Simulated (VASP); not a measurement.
All values below come from PBEsol GGA with spin-orbit coupling, VASP's PBE PAW potentials (set 64) (plane waves; VASP 6.6.1).

A VASP calculation is set up with these files.

### POSCAR
```
SnP
1
    0.0000000000     2.7593368809     2.7593368809
    2.7593368809     0.0000000000     2.7593368809
    2.7593368809     2.7593368809     0.0000000000
Sn P
1 1
Direct
  0.5000000000   0.5000000000   0.5000000000
  0.0000000000   0.0000000000   0.0000000000
```

INCAR:
```
# general
SYSTEM      =  SnP
PREC        =  Accurate
ENCUT       =  400
LREAL       =  .FALSE.
LASPH       =  .TRUE.

# electronic loop
EDIFF       =  1E-6
NELM        =  100
ALGO        =  Normal
LMAXMIX     =  4

# smearing
ISMEAR      =  0
SIGMA       =  0.05

# functional
GGA         =  PS
GGA_COMPAT  =  .FALSE.

# spin
MAGMOM      =  0 0 0 0 0 0
LSORBIT     =  .TRUE.

# output
LWAVE       =  .FALSE.
LCHARG      =  .FALSE.
```

### KPOINTS_OPT
```
k-points along high-symmetry lines
8
Line-mode
Reciprocal
  0.000000   0.000000   0.000000 ! GAMMA
  0.500000   0.000000   0.500000 ! X

  0.500000   0.000000   0.500000 ! X
  0.625000   0.250000   0.625000 ! U

  0.375000   0.375000   0.750000 ! K
  0.000000   0.000000   0.000000 ! GAMMA

  0.000000   0.000000   0.000000 ! GAMMA
  0.500000   0.500000   0.500000 ! L

  0.500000   0.500000   0.500000 ! L
  0.500000   0.250000   0.750000 ! W

  0.500000   0.250000   0.750000 ! W
  0.500000   0.000000   0.500000 ! X
```

**KPOINTS**
```
Automatic mesh
0
Gamma
10 10 10
0 0 0
```

POTCAR, in this order: Sn_d P (PBE.64 set). Program: vasp_ncl.

Output

File OSZICAR:
```
       N       E                     dE             d eps       ncg     rms          rms(c)
DAV:   1     0.143231315245E+03    0.14323E+03   -0.80728E+03  2466   0.171E+03
DAV:   2     0.675265427614E+01   -0.13648E+03   -0.13325E+03  2484   0.423E+02
DAV:   3    -0.976206021145E+01   -0.16515E+02   -0.16167E+02  3104   0.139E+02
DAV:   4    -0.103465127717E+02   -0.58445E+00   -0.58228E+00  2892   0.272E+01
DAV:   5    -0.103632763190E+02   -0.16764E-01   -0.16753E-01  3462   0.472E+00    0.392E+00
DAV:   6    -0.101921406268E+02    0.17114E+00   -0.35877E-01  3274   0.718E+00    0.234E+00
DAV:   7    -0.101828958408E+02    0.92448E-02   -0.90516E-02  3196   0.231E+00    0.106E+00
DAV:   8    -0.101811075799E+02    0.17883E-02   -0.56607E-03  3012   0.823E-01    0.580E-01
DAV:   9    -0.101809840425E+02    0.12354E-03   -0.79301E-04  3182   0.288E-01    0.867E-02
DAV:  10    -0.101809328190E+02    0.51223E-04   -0.29296E-04  3310   0.214E-01    0.324E-02
DAV:  11    -0.101809396049E+02   -0.67859E-05   -0.31981E-05  2788   0.492E-02    0.742E-03
DAV:  12    -0.101809396537E+02   -0.48800E-07   -0.20911E-06  2804   0.156E-02
   1 F= -.10180940E+02 E0= -.10180177E+02  d E =-.152480E-02  mag=    -0.0000     0.0000     0.0000
       N       E                     dE             ncg
       N       E                     dE             ncg
```

### OUTCAR
```
------------------------ aborting loop because EDIFF is reached ----------------------------------------
  FORCE on cell =-STRESS in cart. coord.  units (eV):
  Direction    XX          YY          ZZ          XY          YZ          ZX
  --------------------------------------------------------------------------------------
  Total       -0.0173514     -0.0173514     -0.0173514      0.0000000      0.0000000      0.0000000
  in kB       -0.6616067     -0.6616067     -0.6616067      0.0000000      0.0000000      0.0000000
  external PRESSURE =      -0.6616067 kB  Pullay stress =       0.0000000 kB
  volume of cell :       42.02
      direct lattice vectors                 reciprocal lattice vectors
     0.000000000  2.759336881  2.759336881    -0.181202956  0.181202956  0.181202956
     2.759336881  0.000000000  2.759336881     0.181202956 -0.181202956  0.181202956
     2.759336881  2.759336881  0.000000000     0.181202956  0.181202956 -0.181202956
  FREE ENERGIE OF THE ION-ELECTRON SYSTEM (eV)
  ---------------------------------------------------
  free  energy   TOTEN  =       -10.1809396537 eV

  energy  without entropy=      -10.1794148495  energy(sigma->0) =      -10.18017725

 Ion:    1  E_soc:     -0.0922723

 Ion:    2  E_soc:     -0.0011061
```
(Selected blocks of OUTCAR.)

### OUTCAR
```
 val. band max:        8.3283721534   @ k =  -0.3000   0.5000   0.2000

 cond. band min:       8.4281557214   @ k =   0.4000   0.2000   0.1000


 Fermi energy:         8.4181814737

 k-point     1 :       0.0000    0.0000    0.0000
  band No.  band energies     occupation
      1     -13.8430      1.00000
      2     -13.8430      1.00000
      3     -13.8430      1.00000
      4     -13.8430      1.00000
      5     -12.8149      1.00000
      6     -12.8149      1.00000
      7     -12.8149      1.00000
      8     -12.8149      1.00000
      9     -12.8088      1.00000
     10     -12.8088      1.00000
     11      -5.1198      1.00000
     12      -5.1198      1.00000
     13       6.6195      1.00000
     14       6.6195      1.00000
     15       6.7778      1.00000
     16       6.7778      1.00000
     17       7.0007      1.00000
     18       7.0007      1.00000
     19       7.0007      1.00000
     20       7.0007      1.00000
     21      13.8095      0.00000
     22      13.8115      0.00000
     23      13.9337      0.00000
     24      13.9337      0.00000
     25      13.9412      0.00000
     26      13.9618      0.00000

 k-point     2 :       0.1000    0.0000    0.0000
  band No.  band energies     occupation
      1     -13.8431      1.00000
      2     -13.8431      1.00000
      3     -13.8416      1.00000
      4     -13.8416      1.00000
      5     -12.8163      1.00000
      6     -12.8163      1.00000
      7     -12.8130      1.00000
      8     -12.8130      1.00000
      9     -12.8068      1.00000
     10     -12.8068      1.00000
     11      -4.9855      1.00000
     12      -4.9855      1.00000
     13       5.1132      1.00000
     14       5.1132      1.00000
     15       6.8634      1.00000
     16       6.8634      1.00000
     17       7.0079      1.00000
     18       7.0079      1.00000
     19       8.1731      1.00000
     20       8.1731      1.00000
     21      12.8856      0.00000
     22      12.8856      0.00000
...
```

The structure comes from a computed database's SnP entry (Fm-3m); how it stands against other phases isn't given here. It was relaxed first.
